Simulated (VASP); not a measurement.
**KH: relaxation of cell and atoms with PBE**

The system is KH.

```
K H
1.0
    -2.37465    2.37465    1.29629
     2.37465   -2.37465    1.29629
     2.37465    2.37465   -1.29629
K H
1 1
Cartesian
  0.0000 0.0000 0.0000
  2.3746 0.0000 0.6481
```

The cell was built by a generator and needn't be a form met in nature.

```json
{
 "Program": "VASP 6.6.1",
 "Task": "relaxation of cell and atoms",
 "Functional": "PBE",
 "Potentials or basis": "VASP PAW PBE potentials, release 64 (K_sv, H)",
 "Cutoff": "600 eV",
 "k mesh": "8 × 8 × 8",
 "Occupations": "gaussian, width 0.1 eV",
 "Spin": "no spin polarisation",
 "Dipole correction": "no",
 "Further INCAR settings": "ALGO = Fast; EDIFF = 1e-06; IBRION = 2; EDIFFG = -0.04; NSW = 90; ISIF = 3"
}
```

```
Relaxed volume                         : 24.93 Å³/atom
Relaxed cell                           : a = 4.051 Å, b = 4.051 Å, c = 4.051 Å, α = 104.48°, β = 104.48°, γ = 120.00°
Space group after relaxing (to 0.05 Å) : I-4m2 (No. 119)
Energy gained by relaxing              : 455.4 meV/atom
Ionic steps                            : 9
Pressure after relaxing                : 0.1 GPa
Band gap on the k mesh                 : 3.15 eV, indirect (least direct gap 3.38 eV)
```

Stress tensor (GPa, compression positive):
```
0.02 0.00 0.00
0.00 0.02 0.00
0.00 0.00 0.16
```

The path:
| step | energy change (eV) | largest force (eV/Å) | pressure (GPa) | volume (Å³) |
| --- | --- | --- | --- | --- |
| 1 | 0.0000 | 0.0000 | 14.01 | 29.24 |
| 2 | -0.5496 | 0.0000 | 5.77 | 34.86 |
| 3 | -0.7687 | 0.0000 | 2.42 | 40.19 |
| 4 | -0.8900 | 0.0000 | -0.78 | 51.88 |
| 5 | -0.9028 | 0.0000 | -0.39 | 50.63 |
| 6 | -0.9091 | 0.0000 | 0.12 | 49.18 |
| 7 | -0.9092 | 0.0000 | 0.21 | 48.93 |
| 8 | -0.9100 | 0.0000 | 0.14 | 49.27 |
| 9 | -0.9108 | 0.0000 | 0.07 | 49.86 |

Final structure:
```
K H
1.0
    -2.48082    2.48082    2.02553
     2.48082   -2.48082    2.02553
     2.48082    2.48082   -2.02553
K H
1 1
Cartesian
  0.0000 0.0000 0.0000
  2.4808 0.0000 1.0128
```

Levels at points of the mesh, in eV from the valence-band top:
| k point | band 3 | band 4 | band 5 | band 6 | band 7 | band 8 |
| --- | --- | --- | --- | --- | --- | --- |
| (0.00, 0.00, 0.00) | -12.58 | -12.58 | -1.86 | 6.10 | 6.82 | 7.96 |
| (0.50, 0.00, 0.00) | -12.65 | -12.64 | -0.23 | 4.02 | 5.70 | 7.77 |
| (0.50, 0.50, 0.00) | -12.72 | -12.56 | -0.22 | 3.15 | 6.58 | 7.66 |
| (0.50, 0.50, 0.50) | -12.76 | -12.76 | -0.25 | 4.72 | 6.69 | 6.69 |

Wall time 2.9 min on 1 thread of Intel(R) Xeon(R) Platinum 8488C (Sapphire Rapids), with other jobs on the host, peak memory 0.19 GiB.

Caveat: the volume moved by over 15 % at a fixed basis, so the end points are rough. PBE gaps usually lie below the measured ones, often by a third to a half.
